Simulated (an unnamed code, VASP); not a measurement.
**One calculation of IrS, two programs**

The input POSCAR:

```
IrS
1.0
    0.0000000000      2.6721059400      2.6721059400
    2.6721059400      0.0000000000      2.6721059400
    2.6721059400      2.6721059400      0.0000000000
Ir S
1 1
Direct
    0.0000000000      0.0000000000      0.0000000000
    0.5000000000      0.5000000000      0.5000000000
```

INCAR.step1

```
PREC = Accurate
ENCUT = 520
EDIFF = 1E-5
ISMEAR = -1
SIGMA = 0.05
LREAL = F
LASPH = T
NELM = 100
ALGO = Normal
ISIF = 2
LWAVE = T
LCHARG = F
GGA = PE
```

Contents of INCAR.step2:

```
PREC = Accurate
ENCUT = 520
EDIFF = 1E-6
ISMEAR = -1
SIGMA = 0.05
LREAL = F
LASPH = T
NELM = 100
ALGO = Normal
ISIF = 2
LWAVE = F
LCHARG = F
GGA = PE
LHFCALC = T
HFSCREEN = 0.4
AEXX = 0.25
PRECFOCK = Fast
ISTART = 1
```

KPOINTS

```
regular mesh
0
Gamma
  5 5 5
```

Contents of input.yaml:

```yaml
crystal:
  lattice:
    - [0.0, 2.67210594, 2.67210594]
    - [2.67210594, 0.0, 2.67210594]
    - [2.67210594, 2.67210594, 0.0]
  atoms:
    - { symbol: Ir, position: [0.0, 0.0, 0.0] }
    - { symbol: S, position: [0.5, 0.5, 0.5] }
hamiltonian:
  xc: { exchange: pbe, correlation: pbe, exx: { coeff: 0.25, omega: 0.4 } }
  pseudopotentials: { kind: paw }
kpoints:
  mp_grid: { grid: [5, 5, 5] }
scf:
  occupations: { method: fermi_dirac, width: 0.05 }
output:
  forces: true
  stress: true
  eigenvalues: true
```

The cell was built by a generator and needn't be a form met in nature.

Alike in both runs: task single point; functional HSE(alpha, omega); k mesh 5 × 5 × 5; occupations fermi-dirac, width 0.05 eV; no spin polarisation.

```csv
,VASP,unnamed code
version,VASP 6.6.1,unnamed code
potentials or method,"VASP PAW PBE potentials, release 64 (Ir, S)",unnamed-code PAW
plane-wave cutoff (eV),520,420
valence electrons in the cell,15,23
```

VASP gave:

* gap on the k mesh at the Fermi level (eV): none
* pressure (GPa): -25.8

**Question.** Estimate the unnamed code's values.

**Answer.** gap on the k mesh at the Fermi level (eV): none; pressure (GPa): -26.1.

A gap of «none» marks a metal or a gap that the smearing closes. The functional is the same, so the differences come from potentials, cutoffs and numerics. The two sets of potentials don't hold the same shells in valence.

Caveats: the k mesh is coarse (spacing up to 0.41 Å⁻¹), so the values aren't converged, least of all with exact exchange; the PAW data sets were made with another functional, which shifts forces and pressure a little (VASP); the PAW data sets come from PBE, with cores solved anew for the run's functional, which leaves a small shift of forces and pressure (unnamed code); the thresholds are loose for stress (unnamed code). Spin-orbit coupling is left out, which matters for the levels of Ir.

Time and hardware:

|  | VASP | unnamed code |
| --- | --- | --- |
| wall time | not given | 7.7 s |
| run on | 1 core | 2 threads |
| processor | Intel Xeon Platinum 8259CL (Skylake/Cascade Lake) | AMD EPYC 7R13 (Zen 3) |
| GPUs | none | 1 NVIDIA H100 GPU |
| launch command | `mpirun -np 1 vasp_std > vasp.out` | not recorded |

Each time is that of a single run on a host shared with other jobs, which can slow it. A run may also have computed things that aren't shown. The unnamed code was a development build. These times show the scale of the cost.
